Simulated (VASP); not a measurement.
Calculation: PBE GGA, VASP's PBE PAW potentials (set 64) (plane waves; VASP).

The input files of a VASP run:

### KPOINTS
```
Automatic mesh
0
Gamma
10 10 1
0 0 0
```

### INCAR
```
# general
SYSTEM  = Pd(100) slab
PREC    = Normal
ENCUT   = 400   # plane-wave cut-off (eV)
LREAL   = F   # projection in real space or not
LASPH   = T   # aspherical one-centre terms

# electronic loop
EDIFF   = 1E-5   # SCF stop (eV)
NELM    = 100
NELMIN  = 4
ALGO    = Normal
LMAXMIX = 4   # l cut-off of mixed one-centre charges

# smearing
ISMEAR  = 1   # Methfessel-Paxton
SIGMA   = 0.1

# functional
GGA     = PE

# ions
IBRION  = 2
NSW     = 50
ISIF    = 2
EDIFFG  = -0.03

# output
LWAVE   = T
LCHARG  = F

# other
LDIPOL  = T
IDIPOL  = 3
DIPOL   = 0.5 0.5 0.5
```

File POSCAR:
```
Pd(100) slab
1
    2.7882083655    -0.0000000000    -0.0000000000
   -0.0000000000     2.7882083655     0.0000000000
    0.0000000000     0.0000000000    27.0342109239
Pd
6
Direct
  0.0000000000   0.5000000000   0.3176790000
  0.5000000000   0.0000000000   0.3906070000
  0.0000000000   0.5000000000   0.4635360000
  0.5000000000   0.0000000000   0.5364640000
  0.0000000000   0.5000000000   0.6093930000
  0.5000000000   0.0000000000   0.6823210000
```

POTCAR, in this order: Pd (PBE.64 set). Program: vasp_std.

The run wrote:

### OSZICAR
```
...
DAV:  12    -0.298435673714E+02    0.12340E-02   -0.54509E-03  1600   0.573E-01    0.527E-01
DAV:  13    -0.298427692866E+02    0.79808E-03   -0.42909E-04  1808   0.158E-01    0.468E-01
DAV:  14    -0.298400627077E+02    0.27066E-02   -0.61070E-03  1620   0.581E-01    0.783E-02
DAV:  15    -0.298401214884E+02   -0.58781E-04   -0.12609E-03  1760   0.214E-01    0.162E-01
DAV:  16    -0.298400078736E+02    0.11361E-03   -0.31463E-04  1592   0.163E-01    0.844E-02
DAV:  17    -0.298400605880E+02   -0.52714E-04   -0.16523E-04  1564   0.955E-02    0.310E-02
DAV:  18    -0.298402016474E+02   -0.14106E-03   -0.11752E-04  1520   0.755E-02    0.371E-02
DAV:  19    -0.298402796752E+02   -0.78028E-04   -0.33612E-05  1084   0.457E-02    0.237E-02
DAV:  20    -0.298403085920E+02   -0.28917E-04   -0.15576E-05   940   0.238E-02    0.916E-03
DAV:  21    -0.298403354810E+02   -0.26889E-04   -0.47924E-06   888   0.102E-02    0.379E-03
DAV:  22    -0.298403505897E+02   -0.15109E-04   -0.28552E-06   888   0.777E-03    0.667E-03
DAV:  23    -0.298403562028E+02   -0.56130E-05   -0.14979E-06   864   0.737E-03
   1 F= -.29840356E+02 E0= -.29841417E+02  d E =-.298404E+02
       N       E                     dE             d eps       ncg     rms          rms(c)
DAV:   1    -0.298413321041E+02   -0.98151E-03   -0.54815E-01  1512   0.328E+00    0.130E-01
DAV:   2    -0.298443777095E+02   -0.30456E-02   -0.18396E-02  1572   0.909E-01    0.525E-01
DAV:   3    -0.298420362358E+02    0.23415E-02   -0.94714E-03  1596   0.756E-01    0.952E-02
DAV:   4    -0.298420946674E+02   -0.58432E-04   -0.20209E-03  1624   0.339E-01    0.149E-01
DAV:   5    -0.298419579648E+02    0.13670E-03   -0.34780E-04  1604   0.154E-01    0.631E-02
DAV:   6    -0.298419520773E+02    0.58875E-05   -0.21542E-04  1576   0.924E-02    0.267E-02
DAV:   7    -0.298419466358E+02    0.54414E-05   -0.36918E-05   888   0.572E-02
   2 F= -.29841947E+02 E0= -.29843044E+02  d E =-.159043E-02
       N       E                     dE             d eps       ncg     rms          rms(c)
DAV:   1    -0.298404430337E+02    0.15090E-02   -0.24594E+00  1512   0.696E+00    0.282E-01
DAV:   2    -0.298538384194E+02   -0.13395E-01   -0.84906E-02  1572   0.194E+00    0.109E+00
DAV:   3    -0.298436764267E+02    0.10162E-01   -0.43068E-02  1596   0.162E+00    0.216E-01
DAV:   4    -0.298439200415E+02   -0.24361E-03   -0.10297E-02  1640   0.755E-01    0.330E-01
DAV:   5    -0.298432494683E+02    0.67057E-03   -0.16390E-03  1620   0.331E-01    0.140E-01
DAV:   6    -0.298431864480E+02    0.63020E-04   -0.10103E-03  1632   0.200E-01    0.554E-02
DAV:   7    -0.298431592430E+02    0.27205E-04   -0.17014E-04  1604   0.120E-01    0.149E-02
DAV:   8    -0.298431578316E+02    0.14113E-05   -0.10408E-05   816   0.210E-02
   3 F= -.29843158E+02 E0= -.29844335E+02  d E =-.280163E-02
       N       E                     dE             d eps       ncg     rms          rms(c)
DAV:   1    -0.298431409143E+02    0.18329E-04   -0.29471E-02  1512   0.765E-01    0.322E-02
DAV:   2    -0.298434061755E+02   -0.26526E-03   -0.14170E-03  1576   0.255E-01    0.167E-01
DAV:   3    -0.298431729097E+02    0.23327E-03   -0.88126E-04  1604   0.219E-01    0.199E-02
DAV:   4    -0.298431784043E+02   -0.54946E-05   -0.87578E-05  1312   0.728E-02
   4 F= -.29843178E+02 E0= -.29844333E+02  d E =-.282220E-02
       N       E                     dE             d eps       ncg     rms          rms(c)
DAV:   1    -0.298433794129E+02   -0.20650E-03   -0.25277E-01  1512   0.228E+00    0.629E-02
DAV:   2    -0.298442892108E+02   -0.90980E-03   -0.60533E-03  1576   0.514E-01    0.261E-01
DAV:   3    -0.298437042692E+02    0.58494E-03   -0.34238E-03  1592   0.440E-01    0.783E-02
DAV:   4    -0.298436860415E+02    0.18228E-04   -0.22194E-04  1612   0.107E-01    0.501E-02
DAV:   5    -0.298436707347E+02    0.15307E-04   -0.53981E-05  1036   0.668E-02    0.336E-02
DAV:   6    -0.298436647880E+02    0.59467E-05   -0.79400E-05  1500   0.521E-02
   5 F= -.29843665E+02 E0= -.29844821E+02  d E =-.486384E-03
       N       E                     dE             d eps       ncg     rms          rms(c)
DAV:   1    -0.298417994947E+02    0.18712E-02   -0.22742E+00  1512   0.685E+00    0.184E-01
DAV:   2    -0.298480760223E+02   -0.62765E-02   -0.45769E-02  1580   0.141E+00    0.614E-01
DAV:   3    -0.298449724355E+02    0.31036E-02   -0.23050E-02  1580   0.116E+00    0.275E-01
DAV:   4    -0.298445836960E+02    0.38874E-03   -0.29463E-03  1620   0.384E-01    0.148E-01
DAV:   5    -0.298444222839E+02    0.16141E-03   -0.48508E-04  1616   0.192E-01    0.892E-02
DAV:   6    -0.298443576508E+02    0.64633E-04   -0.59635E-04  1568   0.140E-01    0.387E-02
DAV:   7    -0.298443502067E+02    0.74441E-05   -0.76648E-05  1384   0.778E-02
   6 F= -.29844350E+02 E0= -.29845450E+02  d E =-.117180E-02
       N       E                     dE             d eps       ncg     rms          rms(c)
DAV:   1    -0.298445104696E+02   -0.15282E-03   -0.13103E-01  1512   0.165E+00    0.515E-02
DAV:   2    -0.298451277693E+02   -0.61730E-03   -0.38903E-03  1564   0.413E-01    0.228E-01
DAV:   3    -0.298446803700E+02    0.44740E-03   -0.25358E-03  1604   0.375E-01    0.605E-02
DAV:   4    -0.298446752764E+02    0.50936E-05   -0.12667E-04  1588   0.805E-02    0.407E-02
DAV:   5    -0.298446659896E+02    0.92868E-05   -0.49642E-05   944   0.642E-02
   7 F= -.29844666E+02 E0= -.29845731E+02  d E =-.315783E-03
       N       E                     dE             d eps       ncg     rms          rms(c)
DAV:   1    -0.298440150906E+02    0.66019E-03   -0.11818E+00  1512   0.497E+00    0.129E-01
DAV:   2    -0.298472718669E+02   -0.32568E-02   -0.23778E-02  1576   0.991E-01    0.455E-01
DAV:   3    -0.298455832534E+02    0.16886E-02   -0.11986E-02  1584   0.815E-01    0.178E-01
DAV:   4    -0.298454530976E+02    0.13016E-03   -0.74993E-04  1628   0.190E-01    0.103E-01
DAV:   5    -0.298453991403E+02    0.53957E-04   -0.40228E-04  1628   0.176E-01    0.869E-02
DAV:   6    -0.298453565406E+02    0.42600E-04   -0.49625E-04  1584   0.133E-01    0.407E-02
DAV:   7    -0.298453473645E+02    0.91761E-05   -0.56185E-05   876   0.597E-02
   8 F= -.29845347E+02 E0= -.29846379E+02  d E =-.997158E-03
       N       E                     dE             d eps       ncg     rms          rms(c)
DAV:   1    -0.298401419620E+02    0.52146E-02   -0.47250E+00  1512   0.993E+00    0.279E-01
DAV:   2    -0.298571674474E+02   -0.17025E-01   -0.11938E-01  1572   0.222E+00    0.112E+00
DAV:   3    -0.298464033616E+02    0.10764E-01   -0.69228E-02  1596   0.191E+00    0.354E-01
DAV:   4    -0.298459559623E+02    0.44740E-03   -0.37075E-03  1632   0.427E-01    0.217E-01
DAV:   5    -0.298456749080E+02    0.28105E-03   -0.17002E-03  1604   0.365E-01    0.169E-01
DAV:   6    -0.298454949177E+02    0.17999E-03   -0.18395E-03  1584   0.253E-01    0.789E-02
DAV:   7    -0.298454620150E+02    0.32903E-04   -0.21057E-04  1576   0.112E-01    0.240E-02
DAV:   8    -0.298454581844E+02    0.38306E-05   -0.26358E-05   820   0.323E-02
   9 F= -.29845458E+02 E0= -.29846379E+02  d E =-.110798E-02
       N       E                     dE             d eps       ncg     rms          rms(c)
DAV:   1    -0.298448614405E+02    0.60057E-03   -0.69264E-01  1512   0.380E+00    0.998E-02
DAV:   2    -0.298471407624E+02   -0.22793E-02   -0.15449E-02  1560   0.813E-01    0.415E-01
DAV:   3    -0.298457351997E+02    0.14056E-02   -0.90943E-03  1608   0.681E-01    0.131E-01
DAV:   4    -0.298456828893E+02    0.52310E-04   -0.46970E-04  1624   0.153E-01    0.812E-02
DAV:   5    -0.298456507942E+02    0.32095E-04   -0.20851E-04  1588   0.128E-01    0.679E-02
DAV:   6    -0.298456272616E+02    0.23533E-04   -0.31633E-04  1564   0.104E-01    0.361E-02
DAV:   7    -0.298456185508E+02    0.87108E-05   -0.36479E-05   840   0.498E-02
  10 F= -.29845619E+02 E0= -.29846578E+02  d E =-.126834E-02
```

**OUTCAR**
```
------------------------ aborting loop because EDIFF is reached ----------------------------------------
  FORCE on cell =-STRESS in cart. coord.  units (eV):
  Direction    XX          YY          ZZ          XY          YZ          ZX
  --------------------------------------------------------------------------------------
  Total       -2.0943378     -2.0943378     -0.3024284      0.0000000      0.0000000      0.0000000
  in kB      -15.9658914    -15.9658914     -2.3055208      0.0000000      0.0000000      0.0000000
  external PRESSURE =     -11.4124345 kB  Pullay stress =       0.0000000 kB
  volume of cell :      210.17
      direct lattice vectors                 reciprocal lattice vectors
     2.788208366  0.000000000  0.000000000     0.358653253  0.000000000  0.000000000
     0.000000000  2.788208366  0.000000000     0.000000000  0.358653253  0.000000000
     0.000000000  0.000000000 27.034210924     0.000000000  0.000000000  0.036990168
 POSITION                                       TOTAL-FORCE (eV/Angst)
 -----------------------------------------------------------------------------------
      0.00000      1.39410      8.63689        -0.000000     -0.000000     -0.003120
      1.39410      0.00000     10.58103         0.000000     -0.000000      0.001730
      0.00000      1.39410     12.53613        -0.000000      0.000000     -0.010415
      1.39410      0.00000     14.49808         0.000000     -0.000000      0.010415
      0.00000      1.39410     16.45318        -0.000000      0.000000     -0.001730
      1.39410      0.00000     18.39732        -0.000000     -0.000000      0.003120
 -----------------------------------------------------------------------------------
    total drift:                                0.000000      0.000000     -0.000000
  FREE ENERGIE OF THE ION-ELECTRON SYSTEM (eV)
  ---------------------------------------------------
  free  energy   TOTEN  =       -29.8456185508 eV

  energy  without entropy=      -29.8484980848  energy(sigma->0) =      -29.84657840

 reached required accuracy - stopping structural energy minimisation
```
(Selected blocks of OUTCAR.)

CONTCAR:
```
Pd(100) slab
   1.00000000000000
     2.7882083655000001    0.0000000000000000    0.0000000000000000
     0.0000000000000000    2.7882083655000001    0.0000000000000000
     0.0000000000000000    0.0000000000000000   27.0342109239000017
  Pd
     6
Direct
     0.0000000000000000    0.5000000000000000    0.3194799947006263
     0.5000000000000000    0.0000000000000000    0.3913940832066555
     0.0000000000000000    0.5000000000000000    0.4637134942180772
     0.5000000000000000    0.0000000000000000    0.5362865057819227
     0.0000000000000000    0.5000000000000000    0.6086059167933446
     0.5000000000000000    0.0000000000000000    0.6805200052993735
```

### OUTCAR
```
 val. band max:        1.1477417153   @ k =   0.0000   0.0000   0.0000

 cond. band min:       1.1575931726   @ k =   0.5000   0.4000   0.0000


 Fermi energy:         1.1509115214

 k-point     1 :       0.0000    0.0000    0.0000
  band No.  band energies     occupation
      1      -5.4510      2.00000
      2      -4.6421      2.00000
      3      -3.8340      2.00000
      4      -3.7231      2.00000
      5      -3.5801      2.00000
      6      -3.2743      2.00000
      7      -3.2431      2.00000
      8      -3.0706      2.00000
      9      -2.7628      2.00000
     10      -2.2432      2.00000
     11      -1.7878      2.00000
     12      -1.5539      2.00000
     13      -1.4283      2.00000
     14      -1.4283      2.00000
     15      -1.0047      2.00000
     16      -1.0047      2.00000
     17      -0.4900      2.00000
     18      -0.3723      2.00000
     19      -0.3723      2.00000
     20      -0.2824      2.00000
     21      -0.0326      2.00000
     22       0.0296      2.00000
     23       0.0622      2.00000
     24       0.2475      2.00000
     25       0.3449      2.00000
     26       0.3449      2.00000
     27       0.5373      2.00000
     28       0.8294      2.00005
     29       0.9887      2.04413
     30       0.9887      2.04413
     31       1.0916      1.83335
     32       1.1477      1.05362
     33       1.3364     -0.02486
     34       1.3364     -0.02486
     35       1.4898     -0.00002
     36       3.0643     -0.00000

 k-point     2 :       0.1000    0.0000    0.0000
  band No.  band energies     occupation
      1      -5.2263      2.00000
      2      -4.4447      2.00000
      3      -3.6974      2.00000
      4      -3.5703      2.00000
      5      -3.4408      2.00000
      6      -3.1664      2.00000
      7      -3.0772      2.00000
      8      -2.9451      2.00000
      9      -2.6274      2.00000
     10      -2.1643      2.00000
     11      -1.7663      2.00000
     12      -1.4658      2.00000
...
```

The cell is a thin slab with vacuum, built from Pd (fcc): (100) face.
